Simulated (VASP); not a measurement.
Computed with PBEsol GGA, VASP's PBE PAW potentials (set 64) (plane waves; VASP 6.6.1).

VASP input:

POSCAR:
```
CdTe
4.5850890
  0.0000000000   0.7071068380   0.7071068380
  0.7071068380   0.0000000000   0.7071068380
  0.7071068380   0.7071068380   0.0000000000
Cd Te
1 1
Cart
  1.4142136760   1.4142136760   1.4142136760
  0.3535534190   0.3535534190   0.3535534190
```

### INCAR
```
NEDOS = 1001
PREC = Accurate
ISMEAR = 0   # Gaussian
GGA = PS
ALGO = Normal   # blocked Davidson
NELM = 100   # most electronic steps
LREAL = .FALSE.   # projection in real space or not
LASPH = .TRUE.   # aspherical one-centre terms
LMAXMIX = 4   # l cut-off of mixed one-centre charges
ENCUT = 400
LCHARG = .FALSE.
LOPTICS = .TRUE.
LWAVE = .FALSE.
SYSTEM = CdTe
NBANDS = 39
CSHIFT = 0.1
EDIFF = 1E-7
SIGMA = 0.01
```

**KPOINTS**
```
K-points
0
gamma
 16 16 16
```

POTCAR, in this order: Cd Te (PBE.64 set). Program: vasp_std.

The run wrote:

OSZICAR:
```
       N       E                     dE             d eps       ncg     rms          rms(c)
DAV:   1     0.115363706927E+03    0.11536E+03   -0.60833E+03 11830   0.323E+02
DAV:   2    -0.387253959972E+00   -0.11575E+03   -0.10294E+03 13285   0.117E+02
DAV:   3    -0.571313267731E+01   -0.53259E+01   -0.52836E+01 14011   0.266E+01
DAV:   4    -0.574459633010E+01   -0.31464E-01   -0.31457E-01 13243   0.202E+00
DAV:   5    -0.574500115646E+01   -0.40483E-03   -0.40482E-03 13699   0.216E-01    0.567E+00
DAV:   6    -0.551082520200E+01    0.23418E+00   -0.13917E-01 14237   0.338E+00    0.440E+00
DAV:   7    -0.549046087984E+01    0.20364E-01   -0.36550E-02 13958   0.762E-01    0.195E+00
DAV:   8    -0.548954763128E+01    0.91325E-03   -0.90232E-03 13199   0.472E-01    0.256E-01
DAV:   9    -0.548948028867E+01    0.67343E-04   -0.21246E-04 13737   0.755E-02    0.133E-01
DAV:  10    -0.548952329796E+01   -0.43009E-04   -0.82404E-05 13261   0.264E-02    0.286E-02
DAV:  11    -0.548953279289E+01   -0.94949E-05   -0.60757E-06 13562   0.772E-03    0.931E-03
DAV:  12    -0.548953749347E+01   -0.47006E-05   -0.29086E-06 13249   0.486E-03    0.457E-03
DAV:  13    -0.548953764747E+01   -0.15400E-06   -0.10571E-07 13988   0.119E-03    0.118E-03
DAV:  14    -0.548953762285E+01    0.24623E-07   -0.61523E-08 13101   0.769E-04
   1 F= -.54895376E+01 E0= -.54895376E+01  d E =-.686217E-15
 imaginary and real dielectric function
```

**OUTCAR**
```
------------------------ aborting loop because EDIFF is reached ----------------------------------------
  FORCE on cell =-STRESS in cart. coord.  units (eV):
  Direction    XX          YY          ZZ          XY          YZ          ZX
  --------------------------------------------------------------------------------------
  Total       -0.0176154     -0.0176154     -0.0176154     -0.0000000      0.0000000      0.0000000
  in kB       -0.4140703     -0.4140703     -0.4140703     -0.0000000      0.0000000      0.0000000
  external PRESSURE =      -0.4140703 kB  Pullay stress =       0.0000000 kB
  volume of cell :       68.16
      direct lattice vectors                 reciprocal lattice vectors
     0.000000000  3.242147785  3.242147785    -0.154218757  0.154218757  0.154218757
     3.242147785  0.000000000  3.242147785     0.154218757 -0.154218757  0.154218757
     3.242147785  3.242147785  0.000000000     0.154218757  0.154218757 -0.154218757
  FREE ENERGIE OF THE ION-ELECTRON SYSTEM (eV)
  ---------------------------------------------------
  free  energy   TOTEN  =        -5.4895376228 eV

  energy  without entropy=       -5.4895376228  energy(sigma->0) =       -5.48953762

 plasma frequency squared (from intraband transitions) (eV^2)
  --------------------------------------------------------------------------------------
       0.000       0.000      -0.000
       0.000       0.000       0.000
       0.000       0.000       0.000

 plasma frequency squared (from interband transitions, int dw w eps(2)(w)) (eV^2)
  --------------------------------------------------------------------------------------
     246.735       0.000      -0.000      -0.000       0.000      -0.000
      -0.000       0.000     246.735       0.000       0.000      -0.000
       0.000       0.000       0.000       0.000     246.735       0.000
```
(Selected blocks of OUTCAR.)

**OUTCAR**
```
 val. band max:        2.1968158144   @ k =   0.0000   0.0000   0.0000

 cond. band min:       2.8535983650   @ k =   0.0000   0.0000   0.0000


 Fermi energy:         2.2442696103

 k-point     1 :       0.0000    0.0000    0.0000
  band No.  band energies     occupation
      1      -9.0075      2.00000
      2      -6.0503      2.00000
      3      -6.0503      2.00000
      4      -6.0503      2.00000
      5      -5.7862      2.00000
      6      -5.7862      2.00000
      7       2.1968      2.00000
      8       2.1968      2.00000
      9       2.1968      2.00000
     10       2.8536      0.00000
     11       6.7441      0.00000
     12       6.7441      0.00000
     13       6.7441      0.00000
     14       9.4929      0.00000
     15      11.5398      0.00000
     16      11.5398      0.00000
     17      12.1882      0.00000
     18      12.1882      0.00000
     19      12.1882      0.00000
     20      14.5044      0.00000
     21      21.9104      0.00000
     22      21.9104      0.00000
     23      21.9104      0.00000
     24      22.8976      0.00000
     25      22.8976      0.00000
     26      22.8976      0.00000
     27      23.9628      0.00000
     28      23.9628      0.00000
     29      23.9628      0.00000
     30      24.5727      0.00000
     31      24.5727      0.00000
     32      29.5476      0.00000
     33      30.5791      0.00000
     34      30.5791      0.00000
     35      30.5791      0.00000
     36      30.8240      0.00000
     37      31.4079      0.00000
     38      31.4079      0.00000
     39      33.3182      0.00000

 k-point     2 :       0.0625    0.0000    0.0000
  band No.  band energies     occupation
      1      -8.9922      2.00000
      2      -6.0473      2.00000
      3      -6.0473      2.00000
      4      -6.0395      2.00000
      5      -5.7865      2.00000
      6      -5.7865      2.00000
      7       1.6949      2.00000
      8       2.1594      2.00000
      9       2.1594      2.00000
...
```

The dielectric response may not be converged in the k-mesh; for small gaps it tends to come out too large. Unless said otherwise, spin-orbit coupling is left out, though it shifts the bands of the heavy elements here.

The structure comes from a measured CdTe entry (F-43m) of the Crystallography Open Database, whose conditions weren't checked. It was relaxed first.
